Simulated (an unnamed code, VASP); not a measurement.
## Cross-check of Ir (Ir strained to the junction's net) between VASP and the unnamed code

Wanted: the spread between two codes on one cell, functional and k mesh. The structure shown is the end of the unnamed-code relaxation below.

Method: plane waves, with VASP 6.6.1 beside it; PBE, in the unnamed code.

**1. Set-up**

The structure is trigonal, space group R-3m (No. 166). Conventional cell: a = 2.710 Å, b = 2.710 Å, c = 6.743 Å, α = 90.00°, β = 90.00°, γ = 120.00°. Nearest to Ir lie 12 Ir at 2.71 to 2.74 Å.

Coordinates:

```cif
data_structure
_symmetry_space_group_name_H-M 'P 1'
_symmetry_Int_Tables_number 1
_cell_length_a 2.7100
_cell_length_b 2.7100
_cell_length_c 6.7427
_cell_angle_alpha 90.000
_cell_angle_beta 90.000
_cell_angle_gamma 120.000
_cell_volume 42.88
loop_
_atom_site_label
_atom_site_type_symbol
_atom_site_fract_x
_atom_site_fract_y
_atom_site_fract_z
_atom_site_occupancy
Ir1 Ir 0.00000 0.00000 0.00000 1
Ir2 Ir 0.33333 0.66667 0.33333 1
Ir3 Ir 0.66667 0.33333 0.66667 1
```

**2. The unnamed code: relaxation, PBE**

The unnamed code runs on its default PAW (the set named soft_2) files.

This run makes the geometry at which the two programs are then compared.

The input, input.yaml:

```yaml
crystal:
  lattice:
    - [2.71, 0.0, 0.0]
    - [-1.355, 2.3469288443, 0.0]
    - [0.0, 0.0, 6.7484802209]
  atoms:
    - { symbol: Ir, position: [0.0, 0.0, 0.0] }
    - { symbol: Ir, position: [0.3333333333, 0.6666666667, 0.3333333333] }
    - { symbol: Ir, position: [0.6666666667, 0.3333333333, 0.6666666667] }
kpoints:
  mp_grid: { grid: [18, 18, 5] }
scf:
  occupations: { method: fermi_dirac, width: 0.1 }
  max_iter: 150
hamiltonian:
  xc: pbe
relax:
  f_tol: 0.01
  max_steps: 40
  cell: { fix: [a, b, angles] }
```

On the command line:

```bash
dft run input.yaml --threads 4 --pin off --max-ram 12288MiB --backend cpu --events-out ev --progress --plain --runs-dir out
```

Numbers of over 12 decimals in the logs are rounded to 6 here.

What it wrote:

```text
Engine: dft, aarch64-unknown-linux-gnu
Pseudopotentials: kind: paw
Pseudopotential: Ir, paw, valence charge 17, recommended cutoff 420 eV (normal), Ir.paw
Functional definition: PBE
  parameter kappa = 0.804
  parameter beta = 0.066725
  exchange = pbe_x(kappa = kappa, mu = beta*pi^2/3)
  correlation = pbe_c(beta = beta)
Crystal: 3 atoms, lattice volume = 42.922 Å³
Basis set: ecut = 420 eV, 857 PW (Γ), exchange–correlation on 40×40×96 points (8 copies of the dense FFT grid, shifted against one another)
Bands: 31, of which v1, the nominal top of the filled ones, is band 26 counted from 1 (25 counted from 0)
Symmetry: 36 space group operations
Space group: R-3m (ITA 166), of the structure as read, at distance tolerance 3.5e-5 Å
k-points: 165 of 1620
Non-local potential: Ir, projectors of the file, l = 0: 3, l = 1: 2, l = 2: 2, l = 3: 1
PAW form: soft (Blöchl's): semilocal exchange-correlation on the pseudo side does not see the compensation charge
PAW one-centre angular grid: Ir, 590 points (default); XC on 64 Gauss nodes
Initial density: superposition of atomic densities (neutral atoms: chi_scale 0, normalization atom), corrected by the library's trained network
Initial wavefunctions: pseudopotential atomic-orbital guess
Functional: x = pbe(κ = 0.804, μ = 0.219515), c = pbe(β = 0.066725)
SCF iter   1: F=—  HF=-35805.950165 eV  |F-HF|=—  |Δ(HF+E_count)|=         —  Δρ=3.92e-3  dr2=9.22e-4  ethr=1.77e-3  ⟨swp⟩=5.0  Hψ=17141  notcnv=0
preconditioner: auto → Kerker (q_TF=auto, 2.808 Å⁻¹)  [metal: Δε(μ)=0.009 eV  Ē_g=7.374 eV  σ=0.100 eV  W_gap=0.02  n_scr=12 (ndim 8)  ℏωp=29.5 eV  f_vac=0.000  D(μ)=2.72/eV (n_scr^D=36)]
SCF iter   2: F=—  HF=-35805.954110 eV  |F-HF|=—  |Δ(HF+E_count)|=   3.95e-3  Δρ=2.24e-3  dr2=3.21e-4  ethr=1.81e-6  ⟨swp⟩=3.0  Hψ=11746  notcnv=0
SCF iter   3: F=—  HF=-35805.955169 eV  |F-HF|=—  |Δ(HF+E_count)|=   1.06e-3  Δρ=1.50e-4  dr2=3.48e-6  ethr=6.29e-7  ⟨swp⟩=2.0  Hψ=7362  notcnv=0
SCF iter   4: F=—  HF=-35805.955147 eV  |F-HF|=—  |Δ(HF+E_count)|=   2.17e-5  Δρ=7.13e-5  dr2=7.50e-7  ethr=6.82e-9  ⟨swp⟩=2.4  Hψ=7003  notcnv=0
iter 5 did not close the SCF: its close was put off for the readings that it lacked (scf_convergence_deferred on its scf_iter line)
SCF iter   5: F=-35805.955147 eV  HF=-35805.955147 eV  |F-HF|=1.16e-9  |Δ(HF+E_count)|=   5.03e-7  Δρ=6.14e-6  dr2=1.00e-8  ethr=1.47e-9  ⟨swp⟩=2.0  Hψ=7190  notcnv=0
SCF iter   6: F=-35805.955147 eV  HF=-35805.955147 eV  |F-HF|=2.18e-10  |Δ(HF+E_count)|=   1.00e-9  Δρ=1.52e-6  dr2=4.95e-10  ethr=1.97e-11  ⟨swp⟩=1.9  Hψ=15637  notcnv=0
SCF 1 converged in 6 iterations: F = -35805.955147 eV  dr2 = 4.95e-10
  greatest PAW one-centre occupation: 1.000 electrons in one spin orbital (limit 2), on the Ir atom at site 2 (counted from 0), in its partial waves of l = 0
relax step   1: F+E_penalty+E_count = -35805.95514740 eV  Δ(F+E_penalty+E_count) = +0.000e0 eV  max|allowed force component| = 1.374e-27 eV/Å  Δτ_max = 0.0000 Å  P = +5.132 GPa  Ω = 42.922 Å³  fix = [a, b, alpha, beta, gamma]  reactions: a +7.999, b +7.999 GPa  (6 SCF iters, dr2 threshold 1.00e-7 eV, accepted)
[...]
relax step   2: F+E_penalty+E_count = -35805.95506660 eV  Δ(F+E_penalty+E_count) = +8.079e-5 eV  max|allowed force component| = 3.513e-28 eV/Å  Δτ_max = 0.0000 Å  P = +5.968 GPa  Ω = 42.821 Å³  energy of the carried Pulay correction = +5.161e-5 eV  fix = [a, b, alpha, beta, gamma]  (6 SCF iters, dr2 threshold 3.00e-7 eV, rejected (line search))
[...]
relax step   3: F+E_penalty+E_count = -35805.95523629 eV  Δ(F+E_penalty+E_count) = -8.889e-5 eV  max|allowed force component| = 2.447e-29 eV/Å  Δτ_max = 0.0000 Å  P = +5.438 GPa  Ω = 42.885 Å³  energy of the carried Pulay correction = +1.901e-5 eV  fix = [a, b, alpha, beta, gamma]  reactions: a +8.160, b +8.160 GPa  (6 SCF iters, accepted)
[...]
relax step   4: F+E_penalty+E_count = -35805.95521364 eV  Δ(F+E_penalty+E_count) = +2.265e-5 eV  max|allowed force component| = 2.118e-29 eV/Å  Δτ_max = 0.0000 Å  P = +5.439 GPa  Ω = 42.885 Å³  fix = [a, b, alpha, beta, gamma]  reactions: a +8.160, b +8.160 GPa  stress off target by 2.37e-3 GPa on what of the cell is left free  SCF on the basis re-selected at this cell (its energy is not comparable with the rows above)  (7 SCF iters)
basis re-selected at this cell: Δ(F+E_penalty+E_count) = +2.265e-5 eV, ΔP = +0.001 GPa vs the last step (what re-selecting the basis moved, of the pressure what is left beyond the Pulay correction that the steps carried, after the strain that the cell walked since its last selection, with what the two solves' SCF thresholds leave and, on support functions, any second-order correction that the steps lacked; it is no m [...]
SCF converged after 7 iterations
Free energy (F): -35805.955214 eV
Harris-Foulkes:  -35805.955214 eV  (|F-HF|=1.46e-11)
Internal energy: -35805.864560 eV  (E = F + TS)
E sigma→0 (E₀):  -35805.909887 eV
Entropy (-TS):   -0.090653 eV (-30.218 meV/atom)
Fermi energy:    25.481309 eV
--- Per-component energies (eV) ---
  E_band       = -261.807154
  E_kinetic    = 1869.266571
  E_local      = -3227.220141  (includes V_loc(G=0)·N_el)
  E_nonlocal   = 217.727391
  E_hartree    = 1237.357606
  E_xc         = -804.249504
  E_vxc        = -900.769402  (∫ρ·V_xc dr)
  E_paw        = -27670.170471  (= ΣΔE_a)
  E_vpaw       = -695.526950  (= ΣTr[D̂ρ^β])
  E_aug_tail   = 0.000164  (compensation charges beyond the density's cutoff)
  E_ewald      = -7428.576176
  E_smearing   = -0.090653  (= −TS)
  E_closure    = 0.000000  (closes the sum)
  Σ components = -35805.955214   (vs F -35805.955214, Δ=0.00e0)
--- Forces (eV/Å), atoms counted from 1 ---
  atom   1  Ir    -0.00000000    -0.00000000     0.00000000
  atom   2  Ir     0.00000000    -0.00000000    -0.00000000
  atom   3  Ir    -0.00000000     0.00000000     0.00000000
  max |Σ_I F_I| component: 2.02e-29 eV/Å
--- Stress (GPa, compression-positive) ---
        8.160275       0.000000      -0.000000
       -0.000000       8.160275      -0.000000
       -0.000000      -0.000000      -0.002370
  P = ⅓ Tr σ = 5.4394 GPa (54.394 kbar)
--- Relaxed structure (3 steps of the walk, 2 accepted, 1 SCFs on fresh bases) ---
  F+E_penalty+E_count = -35805.95521364 eV   max|allowed force component| = 2.118e-29 eV/Å   (the final SCF, on the basis selected at the relaxed cell)
  cell:  # Å, volume = 42.8846 Å³
    - [2.710000, 0, 0]
    - [-1.355000, 2.346929, 0]
    - [0, 0, 6.742673]
  atoms:
    - { symbol: Ir, position: [0, 0, 0] }
    - { symbol: Ir, position: [0.333333, 0.666667, 0.333333] }
    - { symbol: Ir, position: [0.666667, 0.333333, 0.666667] }
```

Wall time 8.6 s (4 threads of Arm Neoverse V1, shared host); peak memory 0.46 GiB.

The column dr2 measures how far the density is from self-consistency, as an energy; F and HF (Harris–Foulkes) agree once it is small.

**3. VASP: single point, PBE**

The same cell, functional, mesh and smearing now go to VASP, with its own data sets.

Lines of VASP's logs that name or quote its potential files are left out.

The input, INCAR:

```
ALGO     = Normal         # electronic algorithm
EDIFF    = 1E-6           # SCF threshold, eV
ENCUT    = 520            # plane-wave cutoff, eV
GGA      = PE             # functional
ISIF     = 2              # what is computed and relaxed
ISMEAR   = -1             # smearing method
LASPH    = True           # aspherical terms in the spheres
LCHARG   = False          # write CHGCAR
LREAL    = False          # projectors in reciprocal space
LWAVE    = False          # write WAVECAR
NBANDS   = 20             # bands
NELM     = 80             # most SCF steps
PREC     = Accurate       # precision mode
SIGMA    = 0.1            # smearing width, eV
```

The input, POSCAR:

```
Ir
1.0
    2.7100000000      0.0000000000      0.0000000000
   -1.3550000000      2.3469288443      0.0000000000
    0.0000000000      0.0000000000      6.7426728363
Ir
3
Direct
    0.0000000000      0.0000000000      0.0000000000
    0.3333333333      0.6666666667      0.3333333333
    0.6666666667      0.3333333333      0.6666666667
```

The input, KPOINTS:

```
k-points
0
Gamma
  18 18 5
```

PAW data sets: Ir (PBE family, release 64).

On the command line:

```bash
mpirun -np 1 vasp_std > vasp.out
```

What it wrote:

```text
[banner, memory and clock lines left out]
POSCAR found type information on POSCAR Ir
 POSCAR found :  1 types and       3 ions
 LDA part: xc-table for (Slater+PW92), standard interpolation
 POSCAR, INCAR and KPOINTS ok, starting setup
 FFT: planning ... GRIDC
 FFT: planning ... GRID_SOFT
 FFT: planning ... GRID
 WAVECAR not read
 entering main loop
N       E                     dE             d eps       ncg     rms          rms(c)
DAV:   1     0.266692600459E+03    0.26669E+03   -0.12152E+04  6608   0.132E+03
DAV:   2    -0.160064229257E+02   -0.28270E+03   -0.26705E+03  6660   0.398E+02
DAV:   3    -0.280006182430E+02   -0.11994E+02   -0.11032E+02  7812   0.917E+01
DAV:   4    -0.282439699256E+02   -0.24335E+00   -0.24232E+00  7528   0.121E+01
DAV:   5    -0.282489380777E+02   -0.49682E-02   -0.49674E-02  7708   0.166E+00    0.257E+01
DAV:   6    -0.268480942692E+02    0.14008E+01   -0.21861E+00  7464   0.166E+01    0.105E+01
DAV:   7    -0.265920097315E+02    0.25608E+00   -0.72261E-01  7796   0.904E+00    0.244E+00
DAV:   8    -0.265781998540E+02    0.13810E-01   -0.91138E-03  7216   0.862E-01    0.892E-01
DAV:   9    -0.265743186182E+02    0.38812E-02   -0.68325E-03  7464   0.990E-01    0.317E-02
DAV:  10    -0.265743356939E+02   -0.17076E-04   -0.36623E-05  9224   0.511E-02    0.176E-02
DAV:  11    -0.265743435492E+02   -0.78553E-05   -0.31841E-06  6900   0.138E-02    0.274E-03
DAV:  12    -0.265743438870E+02   -0.33783E-06   -0.13291E-07  4028   0.386E-03
   1 F= -.26574344E+02 E0= -.26528665E+02  d E =-.913574E-01
```

From OUTCAR (step 3):

```text
 ion  position               nearest neighbor table
   1  0.000  0.000  0.000-   2 2.74   3 2.74   3 2.74   2 2.74   3 2.74   2 2.74
   2  0.333  0.667  0.333-   1 2.74   1 2.74   1 2.74   3 2.74   3 2.74   3 2.74
   3  0.667  0.333  0.667-   1 2.74   1 2.74   1 2.74   2 2.74   2 2.74   2 2.74

   3 primitive cells build up your supercell.

   3 primitive cells build up your supercell.

----------------------------------------------------------------------------------------

  volume of cell :      14.2949

  direct lattice vectors                    reciprocal lattice vectors
     1.355000000 -0.782309615  2.247557612     0.369003690 -0.213044380  0.148309139
    -0.000000000  1.564619230  2.247557612     0.000000000  0.426088760  0.148309139
    -1.355000000 -0.782309615  2.247557613    -0.369003690 -0.213044380  0.148309139

 Following reciprocal coordinates:
            Coordinates               Weight
  0.000000  0.000000  0.000000      1.000000
  0.055556 -0.000000  0.000000      6.000000
  0.111111 -0.000000  0.000000      6.000000
  0.166667  0.000000  0.000000      6.000000
  0.222222  0.000000  0.000000      6.000000
  0.277778  0.000000  0.000000      6.000000
  0.333333 -0.000000  0.000000      6.000000
  0.388889  0.000000  0.000000      6.000000
  0.444444  0.000000  0.000000      6.000000
  0.500000  0.000000  0.000000      3.000000
  0.055556  0.055556  0.000000      6.000000
  0.111111  0.055556  0.000000     12.000000
  0.166667  0.055556  0.000000     12.000000
  0.222222  0.055556  0.000000     12.000000
  0.277778  0.055556  0.000000     12.000000
[...]
17      11.9531      0.00000
     18      12.9409      0.00000
     19      21.4952      0.00000
     20      21.7242      0.00000

 k-point    15 :       0.2778    0.0556    0.0000
  band No.  band energies     occupation
      1       2.1252      2.00000
      2       3.1663      2.00000
      3       3.8187      2.00000
      4       3.9766      2.00000
      5       5.3146      2.00000
      6       5.4758      2.00000
      7       5.7661      2.00000
      8       6.5854      2.00000
      9       7.3064      2.00000
     10       7.3716      2.00000
     11       7.9819      2.00000
     12       8.8715      2.00000
     13       9.5786      1.99654
     14       9.5966      1.99586
     15      10.3113      0.55032
     16      10.8114      0.00510
     17      12.3180      0.00000
     18      13.4577      0.00000
     19      20.7028      0.00000
     20      21.3694      0.00000

 k-point    16 :       0.3333    0.0556    0.0000
  band No.  band energies     occupation
      1       2.6362      2.00000
      2       2.8916      2.00000
      3       3.4490      2.00000
      4       3.7153      2.00000
      5       5.2120      2.00000
      6       5.7035      2.00000
      7       6.2310      2.00000
      8       6.4576      2.00000
      9       7.3122      2.00000
     10       7.7511      2.00000
     11       8.5271      2.00000
     12       9.6309      1.99418
     13      10.2413      0.86648
     14      10.3877      0.30047
     15      11.0125      0.00068
     16      11.0200      0.00063
     17      12.6318      0.00000
     18      14.0111      0.00000
     19      18.9534      0.00000
     20      21.1335      0.00000

 k-point    17 :       0.3889    0.0556    0.0000
  band No.  band energies     occupation
      1       2.6533      2.00000
      2       2.9179      2.00000
      3       3.2030      2.00000
      4       3.4533      2.00000
      5       5.2129      2.00000
      6       5.8195      2.00000
      7       6.2236      2.00000
      8       6.9340      2.00000
      9       7.3214      2.00000
     10       7.5517      2.00000
     11       9.6929      1.98919
     12      10.4624      0.15468
     13      10.7778      0.00713
     14      10.7830      0.00677
     15      11.3894      0.00002
     16      11.8468      0.00000
     17      12.8676      0.00000
     18      14.6008      0.00000
     19      17.3543      0.00000
     20      20.3745      0.00000

 [... further k-points ...]

------------------------ aborting loop because EDIFF is reached ----------------------------------------

  FORCE on cell =-STRESS in cart. coord.  units (eV):
  Direction    XX          YY          ZZ          XY          YZ          ZX
  --------------------------------------------------------------------------------------
  augment   116.81991   116.81991   117.51513     0.00000     0.00000     0.00000
  -------------------------------------------------------------------------------------
  Total        2.3328329      2.3328329      0.1521363      0.0000000      0.0000000     -0.0000000
  in kB       87.1551198     87.1551199      5.6838452      0.0000000      0.0000000     -0.0000000
  external PRESSURE =      59.9980283 kB  Pullay stress =       0.0000000 kB

 VOLUME and BASIS-vectors are now :
 -----------------------------------------------------------------------------
  energy-cutoff  :      520.00
  volume of cell :       42.88
      direct lattice vectors                 reciprocal lattice vectors
     2.710000000  0.000000000  0.000000000     0.369003690  0.213044380  0.000000000
    -1.355000000  2.346928844  0.000000000     0.000000000  0.426088760  0.000000000
     0.000000000  0.000000000  6.742672836     0.000000000  0.000000000  0.148309139

 POSITION                                       TOTAL-FORCE (eV/Angst)
 -----------------------------------------------------------------------------------
      0.00000      0.00000      0.00000        -0.000000     -0.000000      0.000000
     -0.00000      1.56462      2.24756        -0.000000     -0.000000      0.000000
      1.35500      0.78231      4.49512         0.000000      0.000000     -0.000000
 -----------------------------------------------------------------------------------
    total drift:                               -0.000000      0.000000     -0.000000

  FREE ENERGIE OF THE ION-ELECTRON SYSTEM (eV)
  ---------------------------------------------------
  free  energy   TOTEN  =       -26.5743438870 eV

  energy  without entropy=      -26.4829864962  energy(sigma->0) =      -26.52866519

[... 7 further parts left out ...]
```

The run ends at a pressure of 6.00 GPa.

**4. Side by side**

Known differences besides the potentials themselves: the data sets hold 51 valence electrons in the unnamed code (on its default PAW (the set named soft_2) files) and 27 in VASP; the cutoff is 420 eV in the unnamed code and 520 eV in VASP; the unnamed code's pressure holds a Pulay correction, VASP's none. Total energies have different zeros and are not compared.

The two programs side by side:

```csv
quantity,unnamed code,VASP,difference
pressure (GPa),5.44,6.00,-0.56
```

**5. Summary of results**

```yaml
difference_in_pressure_single_point_pbe: -0.56 GPa
```

In words: The difference in pressure is -0.56 GPa (single point, PBE), within the 1 GPa picked in this series as the mark of a large difference. The data sets hold unlike numbers of valence electrons (51 in the unnamed code and 27 in VASP), so part of the differences may come from the potentials. 1 further pair of this series is not shown here. How closely two codes agree says nothing of how well the functional describes the real material.

[Lines on the potential files, build, host, timing and source positions are cut from VASP's logs without a mark.]

[Logs are printed without paths, hosts, clocks, repeated set-up lines and the standing remarks that a program may print on its own settings, such as how far it seeks lower states.]

[Hosts, paths, dates, database ids (printed as entryN), source tags and the programs' standing remarks are cut or masked in the printed files.]

[VASP runs that did not converge can be left out without a line of their own.]
